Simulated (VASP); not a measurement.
Calculation: PBE GGA, VASP's PBE PAW potentials (set 64) (plane waves; VASP 6.6.1).

The input files of a VASP run:

File KPOINTS:
```
Automatic mesh
0
Gamma
5 5 7
0 0 0
```

POSCAR:
```
PbO2
4.960
  1.0000000000   0.0000000000   0.0000000000
  0.0000000000   1.0000000000   0.0000000000
  0.0000000000   0.0000000000   0.6834677419
Pb O
2 4
Cartesian
 -0.0013320000   0.0022620000   0.0015056794
  0.5012200000   0.4991370000   0.3366393024
  0.3052380000   0.3034650000   0.0105643609
  0.8216280000   0.2004480000   0.3274042863
  0.1859020000   0.7995790000   0.3517938327
  0.6873430000   0.6951080000  -0.0027058488
```

### INCAR
```
SYSTEM = PbO2
PREC = Accurate
ENCUT = 400
EDIFF = 1E-6
NELM = 100
ALGO = Normal
LREAL = .FALSE.
LASPH = .TRUE.
ISMEAR = 0
SIGMA = 0.1
GGA = PE
LMAXMIX = 4
LWAVE = .FALSE.
LCHARG = .FALSE.
ISIF = 2
```

POTCAR, in this order: Pb_d O (PBE.64 set). Program: vasp_std.

The run wrote:

**OSZICAR**
```
       N       E                     dE             d eps       ncg     rms          rms(c)
DAV:   1     0.629543009217E+03    0.62954E+03   -0.22848E+04  5456   0.172E+03
DAV:   2     0.426237752744E+02   -0.58692E+03   -0.56740E+03  6115   0.498E+02
DAV:   3    -0.346305105594E+02   -0.77254E+02   -0.76001E+02  7092   0.211E+02
DAV:   4    -0.373070312288E+02   -0.26765E+01   -0.26701E+01  6547   0.440E+01
DAV:   5    -0.374237199730E+02   -0.11669E+00   -0.11667E+00  7656   0.822E+00    0.139E+01
DAV:   6    -0.316916486970E+02    0.57321E+01   -0.24595E+01  8511   0.579E+01    0.446E+00
DAV:   7    -0.317288299681E+02   -0.37181E-01   -0.16897E+00  5842   0.991E+00    0.279E+00
DAV:   8    -0.317207815932E+02    0.80484E-02   -0.45200E-01  8662   0.713E+00    0.114E+00
DAV:   9    -0.316922180966E+02    0.28563E-01   -0.10646E-01  9145   0.432E+00    0.161E-01
DAV:  10    -0.316933419686E+02   -0.11239E-02   -0.11202E-02  7886   0.726E-01    0.122E-01
DAV:  11    -0.316935194378E+02   -0.17747E-03   -0.66767E-04  8030   0.300E-01    0.435E-02
DAV:  12    -0.316935223252E+02   -0.28874E-05   -0.97424E-05  8337   0.859E-02    0.175E-02
DAV:  13    -0.316935223116E+02    0.13632E-07   -0.90869E-06  8464   0.286E-02
   1 F= -.31693522E+02 E0= -.31693076E+02  d E =-.892518E-03
```

### OUTCAR
```
------------------------ aborting loop because EDIFF is reached ----------------------------------------
  FORCE on cell =-STRESS in cart. coord.  units (eV):
  Direction    XX          YY          ZZ          XY          YZ          ZX
  --------------------------------------------------------------------------------------
  Total        1.9241322      1.8401535      3.1720702      0.1585903      0.8070412     -0.3092547
  in kB       36.9642962     35.3509895     60.9382976      3.0466619     15.5039808     -5.9410590
  external PRESSURE =      44.4178611 kB  Pullay stress =       0.0000000 kB
  volume of cell :       83.40
      direct lattice vectors                 reciprocal lattice vectors
     4.960000000  0.000000000  0.000000000     0.201612903  0.000000000  0.000000000
     0.000000000  4.960000000  0.000000000     0.000000000  0.201612903  0.000000000
     0.000000000  0.000000000  3.390000000     0.000000000  0.000000000  0.294985251
 POSITION                                       TOTAL-FORCE (eV/Angst)
 -----------------------------------------------------------------------------------
      4.95339      0.01122      0.00747         0.214470     -0.585778     -0.429187
      2.48605      2.47572      1.66973        -0.141239     -0.040871      0.675595
      1.51398      1.50519      0.05240         0.324200      0.091167     -0.671651
      4.07527      0.99422      1.62393        -0.544266      0.381485      0.857343
      0.92207      3.96591      1.74490         0.048358     -0.018246     -0.291503
      3.40922      3.44774      3.37658         0.098477      0.172243     -0.140597
 -----------------------------------------------------------------------------------
    total drift:                                0.000632     -0.000675      0.001434
  FREE ENERGIE OF THE ION-ELECTRON SYSTEM (eV)
  ---------------------------------------------------
  free  energy   TOTEN  =       -31.6935223116 eV

  energy  without entropy=      -31.6926297940  energy(sigma->0) =      -31.69307605
```
(Selected blocks of OUTCAR.)

At this cut-off the stress carries a Pulay error, which pulls relaxed volumes low.

The structure is a typed PbO2 crystal (P4_2/mnm). The cell was not relaxed at this level, atoms are displaced from their ideal sites.
